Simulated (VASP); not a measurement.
A cell of TlBr (CsCl type) near equilibrium:

```yaml
crystal:
  lattice:
    - [3.91047, 0.00000, 0.00000]
    - [0.00000, 3.91047, 0.00000]
    - [0.00000, 0.00000, 3.91047]
  atoms:
    - { symbol: Tl, position: [0.00000, 0.00000, 0.00000] }
    - { symbol: Br, position: [0.50000, 0.50000, 0.50000] }
```

Calculation: PBEsol GGA, VASP's PBE PAW potentials (set 64) (plane waves; VASP).

Unless said otherwise, spin-orbit coupling is left out, though it shifts the bands of the heavy elements here.

| run | ΔE (meV/atom) | σxx | σyy | σzz | largest shear component, with its sign (GPa) | gap (eV) |
|---|---|---|---|---|---|---|
| as it is | 0.0 | 0.08 | 0.08 | 0.08 | 0.00 | 1.58 |
| after one change | 0.2 | 0.09 | 0.09 | 0.09 | 0.16 | 1.58 |
Stress is in GPa, positive when the cell is compressed; gaps are those on the k-mesh, and 0.00 means metallic.

Task: Which change was made?
(A) isotropic strain of -4.0 %
(B) biaxial strain of +1.0 % in the xy plane
(C) shear strain γ_xz = -1.5 %

Result: C, shear strain γ_xz = -1.5 %

The compound is TlBr in the CsCl type structure.
